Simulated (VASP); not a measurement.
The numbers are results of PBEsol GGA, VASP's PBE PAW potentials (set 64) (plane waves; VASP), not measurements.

VASP input:

POSCAR:
```
AlB2
1
    1.4704629699    -2.5469160981    -0.0000000000
    1.4704629699     2.5469160981    -0.0000000000
   -0.0000000000     0.0000000000     3.1644704791
Al B
1 2
Direct
  0.0000000000   0.0000000000   0.0000000000
  0.3333330000   0.6666670000   0.5000000000
  0.6666670000   0.3333330000   0.5000000000
```

KPOINTS:
```
Automatic mesh
0
Gamma
12 12 10
0 0 0
```

INCAR:
```
ALGO = Normal
EDIFF = 1E-7
EDIFFG = -0.01
ENCUT = 600
GGA = PS
IBRION = 2
ISIF = 3
ISMEAR = 1
LASPH = .True.
LCHARG = .False.
LREAL = .False.
LWAVE = .False.
NELM = 100
NSW = 40
PREC = Accurate
PSTRESS = 150
SIGMA = 0.1
SYSTEM = AlB2
```

POTCAR, in this order: Al B (PBE.64 set). Program: vasp_std.

**Question.** Estimate the energy per atom (σ→0, without the PV term), band gap (on the k-mesh).

**Answer.** 
| Property | Value |
|---|---|
| energy per atom (σ→0) | -6.103 eV/atom |
| band gap (on the k-mesh) | none (metal, semimetal or under 0.01 eV) |

OSZICAR:
```
...
DAV:   6    -0.185251906613E+02    0.13836E+01   -0.28590E+00  2016   0.103E+01    0.276E+00
DAV:   7    -0.183144231578E+02    0.21077E+00   -0.96407E-01  2440   0.596E+00    0.930E-01
DAV:   8    -0.183099941275E+02    0.44290E-02   -0.12454E-02  2112   0.128E+00    0.160E-01
DAV:   9    -0.183099069640E+02    0.87164E-04   -0.43341E-04  2680   0.153E-01    0.644E-02
DAV:  10    -0.183099058474E+02    0.11166E-05   -0.98953E-06  2392   0.293E-02    0.167E-02
DAV:  11    -0.183099057243E+02    0.12308E-06   -0.37558E-07  2608   0.648E-03    0.439E-03
DAV:  12    -0.183099056932E+02    0.31160E-07   -0.30728E-08  1712   0.135E-03
   1 F= -.16090787E+02 E0= -.16090857E+02  d E =-.160908E+02
```

The compound is AlB2 in the AlB2 type structure. It was relaxed first under an external pressure of 15 GPa. With PSTRESS set, F and E0 in the last line of OSZICAR include the PV term, while the energy in the table leaves it out. The electron count is odd and the run is not spin-polarised, which forces a metal.
